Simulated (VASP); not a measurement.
These are PBE GGA, VASP's PBE PAW potentials (set 64) (plane waves; VASP) values and carry that method's errors.

Input for VASP

**INCAR**
```
SYSTEM  =  Al36N35
PREC  =  Normal; ENCUT  =  400; LREAL  =  Auto
LASPH  =  .TRUE.; ISYM  =  0; NELECT  =  286.0
EDIFF  =  1E-5; NELM  =  100; NELMIN  =  4
ALGO  =  Fast
ISMEAR  =  0; SIGMA  =  0.05
GGA  =  PE
IBRION  =  2; NSW  =  60; ISIF  =  2
EDIFFG  =  -0.03
LWAVE  =  .TRUE.; LCHARG  =  .FALSE.
```

### POSCAR
```
Al36N35
1.0
  4.6932676572  -8.1289780179   0.0000000000
  4.6932676572   8.1289780179   0.0000000000
  0.0000000000   0.0000000000  10.0192026156
Al N
36 35
Cart
  1.5644209880  -0.9032188765   2.5048006539
  1.5644209880   0.9032188765   0.0000000000
  1.5644209880  -0.9032188765   7.5144019617
  1.5644209880   0.9032188765   5.0096013078
  3.1288419760   1.8064377531   2.5048006539
  3.1288466692   3.6128836352   0.0000000000
  3.1288419760   1.8064377531   7.5144019617
  3.1288466692   3.6128836352   5.0096013078
  4.6932676572   4.5161025117   2.5048006539
  4.6932676572   6.3225402648   0.0000000000
  4.6932676572   4.5161025117   7.5144019617
  4.6932676572   6.3225402648   5.0096013078
  3.1288466692  -3.6128836352   2.5048006539
  3.1288419760  -1.8064377531   0.0000000000
  3.1288466692  -3.6128836352   7.5144019617
  3.1073561966  -1.8058849826   4.9769387073
  4.6595465291  -0.9454733043   2.4666675687
  4.6932676572   0.9032270055   0.0000000000
  4.7119327827  -0.8879363979   7.4657186562
  4.6435753392   0.8986910358   5.0457806484
  6.2576933384   1.8064377531   2.5048006539
  6.2576886452   3.6128836352   0.0000000000
  6.2576933384   1.8064377531   7.5144019617
  6.2576886452   3.6128836352   5.0096013078
  4.6932676572  -6.3225402648   2.5048006539
  4.6932676572  -4.5161025117   0.0000000000
  4.6932676572  -6.3225402648   7.5144019617
  4.6932676572  -4.5161025117   5.0096013078
  6.2576886452  -3.6128836352   2.5048006539
  6.2576933384  -1.8064377531   0.0000000000
  6.2576886452  -3.6128836352   7.5144019617
  6.2404127269  -1.8073156827   5.0494877534
  7.8221143264  -0.9032188765   2.5048006539
  7.8221143264   0.9032188765   0.0000000000
  7.8221143264  -0.9032188765   7.5144019617
  7.8221143264   0.9032188765   5.0096013078
  1.6011458074  -0.8677684034   4.3761672800
  1.5644209880   0.9032188765   1.9136676996
  1.5644209880  -0.9032188765   9.4280696613
  1.5644209880   0.9032188765   6.9232690074
  3.1070792938   1.8476598006   4.3794736169
  3.1288466692   3.6128836352   1.9136676996
  3.1288419760   1.8064377531   9.4280696613
  3.1288466692   3.6128836352   6.9232690074
  4.6932676572   4.5161025117   4.4184683535
  4.6932676572   6.3225402648   1.9136676996
  4.6932676572   4.5161025117   9.4280696613
  4.6932676572   6.3225402648   6.9232690074
  3.1676506062  -3.5774412910   4.3813071310
  3.0896391112  -1.8452536231   1.9103212859
  3.1288466692  -3.6128836352   9.4280696613
  3.1566589734  -1.7897977351   6.9297614507
  4.6786340486   0.8636388826   1.9621305826
  4.6932676572  -0.9032270055   9.4280696613
  4.7141151521   0.8597532311   6.9230185273
  6.2988016699   1.7775067203   4.3902442597
  6.2576886452   3.6128836352   1.9136676996
  6.2576933384   1.8064377531   9.4280696613
  6.2576886452   3.6128836352   6.9232690074
  4.6932676572  -6.3225402648   4.4184683535
  4.6932676572  -4.5161025117   1.9136676996
  4.6932676572  -6.3225402648   9.4280696613
  4.6932676572  -4.5161025117   6.9232690074
  6.2371978386  -3.6594626792   4.3786219847
  6.2949062577  -1.8497245610   1.9145694278
  6.2576886452  -3.6128836352   9.4280696613
  6.2120935499  -1.8036088687   6.9582159861
  7.7859386193  -0.8915944380   4.4211935766
  7.8221143264   0.9032188765   1.9136676996
  7.8221143264  -0.9032188765   9.4280696613
  7.8221143264   0.9032188765   6.9232690074
```

**KPOINTS**
```
K-points
0
G
  1 1 1
```

POTCAR, in this order: Al N (PBE.64 set). Program: vasp_gam.

**Question.** What will the output report for the largest plane-wave count and the FFT grid (NGX, NGY, NGZ)?

**Answer.** 
```json
{
 "largest_plane_wave_count": "6983",
 "FFT grid (NGX, NGY, NGZ)": "48 × 48 × 50"
}
```

The cell is a supercell with a defect, built from AlN (wurtzite): vac_N, charge -3. The run is not spin-polarised, so no state with unpaired spins was tried.
